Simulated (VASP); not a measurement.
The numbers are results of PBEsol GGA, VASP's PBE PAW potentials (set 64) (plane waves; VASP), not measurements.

VASP input:

### POSCAR
```
Cd2SnO4
1
    5.5869095357    -0.0000000000     0.0000000000
   -0.0000000000     9.9615843815     0.0000000000
    0.0000000000     0.0000000000     3.2050536212
Cd Sn O
4 2 8
Direct
  0.0602033952   0.3236202903   0.5000000000
  0.9397966048   0.6763797097   0.5000000000
  0.5602033952   0.1763797097   0.5000000000
  0.4397966048   0.8236202903   0.5000000000
  0.0000000000   0.0000000000   0.0000000000
  0.5000000000   0.5000000000   0.0000000000
  0.1347458396   0.8074596681   0.0000000000
  0.8652541604   0.1925403319   0.0000000000
  0.6347458396   0.6925403319   0.0000000000
  0.3652541604   0.3074596681   0.0000000000
  0.2640856315   0.5399014916   0.5000000000
  0.7359143685   0.4600985084   0.5000000000
  0.7640856315   0.9600985084   0.5000000000
  0.2359143685   0.0399014916   0.5000000000
```

**KPOINTS**
```
Automatic mesh
0
gamma
  4 2 6
```

**INCAR**
```
SYSTEM = Cd2SnO4
PREC = Accurate
ENCUT = 520
EDIFF = 1E-6
NELM = 100
ALGO = Normal
LREAL = Auto
LASPH = .TRUE.
ISMEAR = 0
SIGMA = 0.05
GGA = PS
LMAXMIX = 4
LWAVE = .FALSE.
LCHARG = .FALSE.
IBRION = 2
ISIF = 3
NSW = 60
EDIFFG = -0.02
```

POTCAR, in this order: Cd Sn_d O (PBE.64 set). Program: vasp_std.

Unless said otherwise, spin-orbit coupling is left out, though it shifts the bands of the heavy elements here.

**Question.** What does the run give for the energy per atom (σ→0), volume per atom, band gap (on the k-mesh)?

**Answer.** 
The energy per atom (σ→0) is -5.297 eV/atom, the band gap (on the k-mesh) is 0.44 eV and the volume per atom comes out as 12.74 Å³/atom.

OSZICAR:
```
...
       N       E                     dE             d eps       ncg     rms          rms(c)
DAV:   1    -0.741623726376E+02   -0.17190E-02   -0.18973E-01  3590   0.241E+00    0.313E-01
DAV:   2    -0.741611276223E+02    0.12450E-02   -0.83828E-03  4116   0.576E-01    0.154E-01
DAV:   3    -0.741609674292E+02    0.16019E-03   -0.44728E-04  4340   0.161E-01    0.927E-02
DAV:   4    -0.741609050889E+02    0.62340E-04   -0.13272E-04  5026   0.145E-01    0.390E-02
DAV:   5    -0.741609055659E+02   -0.47706E-06   -0.49733E-05  4340   0.354E-02    0.128E-02
DAV:   6    -0.741609059478E+02   -0.38189E-06   -0.88423E-06  4066   0.179E-02
   4 F= -.74160906E+02 E0= -.74160906E+02  d E =-.252581E-03
```

The structure comes from a computed database's Cd2SnO4 entry (Pbam); how it stands against other phases isn't given here. This run relaxes it. Symmetry was kept, so distortions that lower it aren't found. The start is the result of an earlier pass.
